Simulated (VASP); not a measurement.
These are PBEsol GGA, VASP's PBE PAW potentials (set 64) (plane waves; VASP) values and carry that method's errors.

Input for VASP

### KPOINTS
```
Automatic mesh
0
Gamma
10 10 10
0 0 0
```

File POSCAR:
```
Yb
1.0
  0.0000000000   2.7400000000   2.7400000000
  2.7400000000   0.0000000000   2.7400000000
  2.7400000000   2.7400000000   0.0000000000
Yb
1
Cartesian
  0.0000000000   0.0000000000   0.0000000000
```

**INCAR**
```
SYSTEM = Yb
PREC = Accurate; ENCUT = 400; LREAL = F
LASPH = T
EDIFF = 1E-6; NELM = 100; ALGO = Normal
LMAXMIX = 6
ISMEAR = 1; SIGMA = 0.1
GGA = PS
IBRION = 2; NSW = 60; ISIF = 3
EDIFFG = -0.01
LWAVE = F; LCHARG = F
```

POTCAR, in this order: Yb_2 (PBE.64 set). Program: vasp_std.

The 4f electrons are frozen in the core of the potential, which describes divalent Yb with a full, non-magnetic 4f shell, so the 4f levels are missing from the bands. Energy and stress use the plane-wave basis of the starting cell.

Q: What does the run give for the energy per atom (σ→0), volume per atom, band gap (on the k-mesh)?

A: 
```json
{
  "energy per atom (σ→0)": "-1.749 eV/atom",
  "band gap (on the k-mesh)": "none (metal, semimetal or under 0.01 eV)",
  "volume_per_atom": "36.82 Å³/atom"
}
```

### OSZICAR
```
...
       N       E                     dE             d eps       ncg     rms          rms(c)
DAV:   1    -0.175055514248E+01   -0.19330E-02   -0.32646E-02   752   0.153E+00    0.184E-01
DAV:   2    -0.174933201697E+01    0.12231E-02   -0.99414E-04   768   0.288E-01    0.107E-01
DAV:   3    -0.174876501095E+01    0.56701E-03   -0.14035E-03   856   0.309E-01    0.463E-02
DAV:   4    -0.174876557069E+01   -0.55974E-06   -0.35520E-05   760   0.523E-02    0.689E-03
DAV:   5    -0.174876323765E+01    0.23330E-05   -0.57546E-06   912   0.197E-02    0.211E-03
DAV:   6    -0.174876327187E+01   -0.34223E-07   -0.97874E-08   384   0.320E-03
   4 F= -.17487633E+01 E0= -.17485300E+01  d E =-.233079E-01
```

The compound is Yb in the fcc structure. This run relaxes it. Symmetry was kept, so distortions that lower it aren't found.
